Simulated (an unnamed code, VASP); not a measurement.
# Mo8CN (CN/Mo(110)) in two plane-wave programs

Aim: how closely do two programs agree when they are given the same cell, functional and k mesh? Of the first pair: The structure shown is the start of the unnamed-code relaxation below; VASP solves that cell, so the two are compared at the walk's first step.

Calculated with the unnamed code; plane waves, with VASP 6.6.1 beside it; PBE.

## Step 1: The starting structure

The cell holds 20 atoms: 16 Mo, 2 C and 2 N. Cell: a = 5.456 Å, b = 5.456 Å, c = 25.538 Å, α = 90.0°, β = 90.0°, γ = 70.5°. Vacuum lies along c.

## Step 2: unnamed code: relaxation, PBE

The unnamed code runs on its PAW soft_1 files.

The two programs are compared at the cell with which this relaxation starts, whose forces are those of its first step.

Input file input.yaml:

```yaml
crystal:
  lattice:
    - [4.4547727215, -3.15, 0.0]
    - [4.4547727215, 3.15, 0.0]
    - [0.0, 0.0, 25.5382781114]
  atoms:
    - { symbol: Mo, position: [0.0, 0.0, 0.313255262] }
    - { symbol: Mo, position: [0.25, 0.25, 0.4004728242] }
    - { symbol: Mo, position: [0.0, 0.0, 0.4876903865] }
    - { symbol: Mo, position: [0.25, 0.25, 0.5749079487] }
    - { symbol: Mo, position: [0.0, 0.5, 0.313255262] }
    - { symbol: Mo, position: [0.25, 0.75, 0.4004728242] }
    - { symbol: Mo, position: [0.0, 0.5, 0.4876903865] }
    - { symbol: Mo, position: [0.25, 0.75, 0.5749079487] }
    - { symbol: Mo, position: [0.5, 0.0, 0.313255262] }
    - { symbol: Mo, position: [0.75, 0.25, 0.4004728242] }
    - { symbol: Mo, position: [0.5, 0.0, 0.4876903865] }
    - { symbol: Mo, position: [0.75, 0.25, 0.5749079487] }
    - { symbol: Mo, position: [0.5, 0.5, 0.313255262] }
    - { symbol: Mo, position: [0.75, 0.75, 0.4004728242] }
    - { symbol: Mo, position: [0.5, 0.5, 0.4876903865] }
    - { symbol: Mo, position: [0.75, 0.75, 0.5749079487] }
    - { symbol: C, position: [0.0, 0.0, 0.6405395869] }
    - { symbol: C, position: [0.5, 0.5, 0.6405395869] }
    - { symbol: "N", position: [0.0, 0.0, 0.686744738] }
    - { symbol: "N", position: [0.5, 0.5, 0.686744738] }
kpoints:
  mp_grid: { grid: [6, 6, 1] }
hamiltonian:
  xc: pbe
  pseudopotentials: { kind: paw, paw: { folder: soft_1 } }
scf:
  occupations: { method: fermi_dirac, width: 0.1 }
efield:
  axis: 3
  dipole_correction: true
  ramp_width: 0.05
relax:
  f_tol: 0.02
  max_steps: 60
  constraints: [{ sites: [0, 1, 4, 5, 8, 9, 12, 13] }]
output:
  write_potential: true
  write_density: true
  volumetric_format: npy
```

Started as:

```sh
dft run input.yaml --threads 4 --pin off --max-ram 8192MiB --backend cpu --events-out ev --progress --plain --runs-dir out
```

Numbers of over 12 decimals in the logs are rounded to 6 here.

What it wrote:

```text
Engine: dft, aarch64-unknown-linux-gnu
Pseudopotentials: kind: paw
Pseudopotential: Mo, paw, valence charge 14, recommended cutoff 420 eV (normal), soft_1/Mo.paw
Pseudopotential: C, paw, valence charge 4, recommended cutoff 420 eV (normal), soft_1/C.paw
Pseudopotential: N, paw, valence charge 5, recommended cutoff 420 eV (normal), soft_1/N.paw
Functional definition: PBE
  parameter kappa = 0.804
  parameter beta = 0.066725
  exchange = pbe_x(kappa = kappa, mu = beta*pi^2/3)
  correlation = pbe_c(beta = beta)
Crystal: 20 atoms, lattice volume = 716.734 Å³
Basis set: ecut = 420 eV, 14005 PW (Γ), exchange–correlation on 80×80×360 points (8 copies of the dense FFT grid, shifted against one another)
Bands: 146, of which v1, the nominal top of the filled ones, is band 121 counted from 1 (120 counted from 0)
Symmetry: 8 space group operations
Space group: Pmm2 (ITA 25), of the structure as read, at distance tolerance 8.9e-5 Å
k-points: 13 of 36
Non-local potential: Mo, projectors of the file, l = 0: 3, l = 1: 2, l = 2: 2, l = 3: 1
Non-local potential: C, projectors of the file, l = 0: 2, l = 1: 2, l = 2: 1
Non-local potential: N, projectors of the file, l = 0: 2, l = 1: 2, l = 2: 1
PAW form: soft (Blöchl's): semilocal exchange-correlation on the pseudo side does not see the compensation charge
PAW one-centre angular grid: Mo, 590 points (default); XC on 64 Gauss nodes
PAW one-centre angular grid: C, 110 points (default); XC on 64 Gauss nodes
PAW one-centre angular grid: N, 110 points (default); XC on 64 Gauss nodes
Initial density: superposition of atomic densities (neutral atoms: chi_scale 0, normalization atom)
Initial wavefunctions: pseudopotential atomic-orbital guess
Functional: x = pbe(κ = 0.804, μ = 0.219515), c = pbe(β = 0.066725)
SCF iter   1: F=—  HF=-80572.815374 eV  |F-HF|=—  |Δ(HF+E_count)|=         —  Δρ=7.88e-2  dr2=1.11e2  ethr=3.10e-3  p=0.000 e·Å  D=3.28e-8 V/Å  ΔV_dip=-0.00 eV  dr2_dipole=3.96e1  V_vac-E_F(+/−)=6.34/6.34 eV  ⟨swp⟩=7.9  Hψ=8934  notcnv=0
efield: sawtooth ramp at fractional position 0.9750 (placed from the atoms, in the widest stretch of the axis that holds none; the zero of the levels goes with the place), width 0.0500; the density the first Hamiltonian is built on has a dipole p = 0.000 e·Å; the dipole correction subtracts the counter field D = 3.28e-8 V/Å, which shifts the + side's vacuum level by -0.00 eV against the − side's; the planar-averaged density in the ramp window peaks in size at 1.4e-6 e/Å³
preconditioner: auto → LDOS  [metal: Δε(μ)=0.036 eV  Ē_g=4.903 eV  σ=0.100 eV  W_gap=0.09  n_scr=126 (ndim 8)  ℏωp=14.5 eV  f_vac=0.524  D(μ)=14.07/eV (n_scr^D=80)  β→1.0]
SCF iter   2: F=—  HF=-80561.190858 eV  |F-HF|=—  |Δ(HF+E_count)|=    1.16e1  Δρ=4.63e-2  dr2=4.62e1  ethr=3.10e-3  p=-0.266 e·Å  D=-6.72e-2 V/Å  ΔV_dip=1.72 eV  dr2_dipole=7.96e-1  V_vac-E_F(+/−)=5.97/4.25 eV  ⟨swp⟩=4.0  Hψ=5315  notcnv=0
SCF iter   3: F=—  HF=-80556.268189 eV  |F-HF|=—  |Δ(HF+E_count)|=    4.92e0  Δρ=1.27e-2  dr2=2.62e0  ethr=3.10e-3  p=-0.283 e·Å  D=-7.14e-2 V/Å  ΔV_dip=1.82 eV  dr2_dipole=3.20e-1  V_vac-E_F(+/−)=6.75/4.93 eV  ⟨swp⟩=3.7  Hψ=4478  notcnv=0
SCF iter   4: F=—  HF=-80555.905105 eV  |F-HF|=—  |Δ(HF+E_count)|=   3.63e-1  Δρ=5.55e-3  dr2=7.24e-1  ethr=1.08e-3  p=-0.395 e·Å  D=-9.96e-2 V/Å  ΔV_dip=2.54 eV  dr2_dipole=1.08e-2  V_vac-E_F(+/−)=7.22/4.68 eV  ⟨swp⟩=3.8  Hψ=4321  notcnv=0
SCF iter   5: F=—  HF=-80555.825201 eV  |F-HF|=—  |Δ(HF+E_count)|=   7.99e-2  Δρ=2.59e-3  dr2=1.40e-1  ethr=2.99e-4  p=-0.405 e·Å  D=-1.02e-1 V/Å  ΔV_dip=2.61 eV  dr2_dipole=1.89e-3  V_vac-E_F(+/−)=7.28/4.67 eV  ⟨swp⟩=2.3  Hψ=3180  notcnv=0
SCF iter   6: F=—  HF=-80555.821190 eV  |F-HF|=—  |Δ(HF+E_count)|=   4.01e-3  Δρ=5.92e-4  dr2=4.13e-3  ethr=5.80e-5  p=-0.423 e·Å  D=-1.07e-1 V/Å  ΔV_dip=2.73 eV  dr2_dipole=7.20e-4  V_vac-E_F(+/−)=7.37/4.65 eV  ⟨swp⟩=2.0  Hψ=2654  notcnv=0
SCF iter   7: F=—  HF=-80555.821943 eV  |F-HF|=—  |Δ(HF+E_count)|=   7.53e-4  Δρ=2.88e-4  dr2=7.41e-4  ethr=1.71e-6  p=-0.426 e·Å  D=-1.08e-1 V/Å  ΔV_dip=2.75 eV  dr2_dipole=1.05e-4  V_vac-E_F(+/−)=7.38/4.64 eV  ⟨swp⟩=2.9  Hψ=3496  notcnv=0
SCF iter   8: F=—  HF=-80555.822107 eV  |F-HF|=—  |Δ(HF+E_count)|=   1.64e-4  Δρ=1.13e-4  dr2=1.30e-4  ethr=3.06e-7  p=-0.428 e·Å  D=-1.08e-1 V/Å  ΔV_dip=2.76 eV  dr2_dipole=5.20e-7  V_vac-E_F(+/−)=7.39/4.64 eV  ⟨swp⟩=2.5  Hψ=2816  notcnv=0
SCF iter   9: F=-80555.822128 eV  HF=-80555.822122 eV  |F-HF|=6.43e-6  |Δ(HF+E_count)|=   1.48e-5  Δρ=3.06e-5  dr2=6.39e-6  ethr=4.13e-9  p=-0.428 e·Å  D=-1.08e-1 V/Å  ΔV_dip=2.76 eV  dr2_dipole=7.83e-7  V_vac-E_F(+/−)=7.39/4.63 eV  ⟨swp⟩=12.4  Hψ=19648  notcnv=0
SCF 1 converged in 9 iterations: F = -80555.822128 eV  dr2 = 6.39e-6
  greatest PAW one-centre occupation: 0.999 electrons in one spin orbital (limit 2), on the Mo atom at site 9 (counted from 0), in its partial waves of l = 0
[...]
E_aug_tail   = 0.002455  (compensation charges beyond the density's cutoff)
  E_efield     = 0.018765  (sawtooth field / dipole correction)
  E_vefield    = -23.929992  (∫n·V_field dr)
  E_ewald      = 128877.177254
  E_smearing   = -0.494787  (= −TS)
  E_closure    = -0.000000  (closes the sum)
  Σ components = -80556.027438   (vs F -80556.027438, Δ=0.00e0)
--- Forces (eV/Å), atoms counted from 1 ---
  atom   1  Mo    -0.00000000     0.00000000     0.45718425
  atom   2  Mo     0.00000000    -0.00000000    -0.65068859
  atom   3  Mo     0.00000000     0.00000000     0.00889534
  atom   4  Mo     0.00000000     0.00000000     0.00927285
  atom   5  Mo     0.00000000     0.00000000     0.55942013
  atom   6  Mo     0.00000000    -0.00000000    -0.36163367
  atom   7  Mo    -0.00000000    -0.00000000    -0.01105714
  atom   8  Mo    -0.00000000    -0.00000000    -0.01042826
  atom   9  Mo     0.00000000     0.00000000     0.55942013
  atom  10  Mo     0.00000000    -0.00000000    -0.36163367
  atom  11  Mo    -0.00000000    -0.00000000    -0.01105714
  atom  12  Mo     0.00000000    -0.00000000    -0.01042826
  atom  13  Mo     0.00000000     0.00000000     0.45718425
  atom  14  Mo     0.00000000    -0.00000000    -0.65068859
  atom  15  Mo     0.00000000     0.00000000     0.00889534
  atom  16  Mo    -0.00000000     0.00000000     0.00927285
  atom  17  C     -0.00000000    -0.00000000    -0.00034266
  atom  18  C     -0.00000000    -0.00000000    -0.00034266
  atom  19  N     -0.00000000    -0.00000000    -0.00063484
  atom  20  N      0.00000000    -0.00000000    -0.00063484
  max |Σ_I F_I| component: 2.52e-5 eV/Å
--- Band table (eV; the first three rows and the last of 13) ---
  k-point 0: bands = [... 117 lower, 4.5667, 4.7640, 4.8003, 5.0286, 5.0667, 5.1776, 5.1928, 5.3359, ... 21 higher]
  k-point 1: bands = [... 117 lower, 4.4290, 4.5031, 4.6823, 4.6853, 4.8464, 4.9966, 5.0455, 5.1552, ... 21 higher]
  k-point 2: bands = [... 117 lower, 3.7621, 3.8286, 3.9749, 4.2269, 4.3804, 4.6315, 4.6637, 4.8173, ... 21 higher]
  k-point 12: bands = [... 117 lower, 3.3936, 3.4009, 3.4482, 3.4755, 3.5205, 3.5328, 3.8076, 3.9603, ... 21 higher]
--- Relaxed structure (5 steps of the walk, 5 accepted, 0 SCFs on fresh bases) ---
  F+E_penalty+E_count = -80556.02743768 eV   max|allowed force component| = 1.106e-2 eV/Å
  atoms:
    - { symbol: Mo, position: [0.0, 0.0, 0.313255262] }
    - { symbol: Mo, position: [0.25, 0.25, 0.400473] }
    - { symbol: Mo, position: [2.5279495806703715e-19, -2.5279495806703715e-19, 0.486567] }
    - { symbol: Mo, position: [0.25, 0.25, 0.576457] }
    - { symbol: Mo, position: [2.7755575615628914e-17, 0.5, 0.313255262] }
    - { symbol: Mo, position: [0.250000, 0.75, 0.400473] }
    - { symbol: Mo, position: [2.7755575615628914e-17, 0.5, 0.490337] }
    - { symbol: Mo, position: [0.250000, 0.75, 0.572103] }
    - { symbol: Mo, position: [0.5, 2.7755575615628914e-17, 0.313255262] }
    - { symbol: Mo, position: [0.75, 0.250000, 0.400473] }
    - { symbol: Mo, position: [0.5, 2.7755575615628914e-17, 0.490337] }
    - { symbol: Mo, position: [0.75, 0.250000, 0.572103] }
    - { symbol: Mo, position: [0.5, 0.5, 0.313255262] }
    - { symbol: Mo, position: [0.750000, 0.750000, 0.400473] }
    - { symbol: Mo, position: [0.5, 0.5, 0.486567] }
    - { symbol: Mo, position: [0.750000, 0.750000, 0.576457] }
    - { symbol: C, position: [1.5106048514749117e-18, -1.5106048514749125e-18, 0.633827] }
    - { symbol: C, position: [0.5, 0.5, 0.633827] }
    - { symbol: N, position: [1.3779424378308291e-18, -1.377942437830828e-18, 0.680621] }
    - { symbol: N, position: [0.5, 0.5, 0.680621] }
```

It took 4 min on 4 threads of Arm Neoverse V1, shared host; peak memory 2.5 GiB.

(Continued in part 2 of 3.)

[Lines on the potential files, build, host, timing and source positions are cut from VASP's logs without a mark.]

[Logs are printed without paths, hosts, clocks, repeated set-up lines and the standing remarks that a program may print on its own settings, such as how far it seeks lower states.]

[Hosts, paths, dates, database ids (printed as entryN), source tags and the programs' standing remarks are cut or masked in the printed files.]

[VASP runs that did not converge can be left out without a line of their own.]
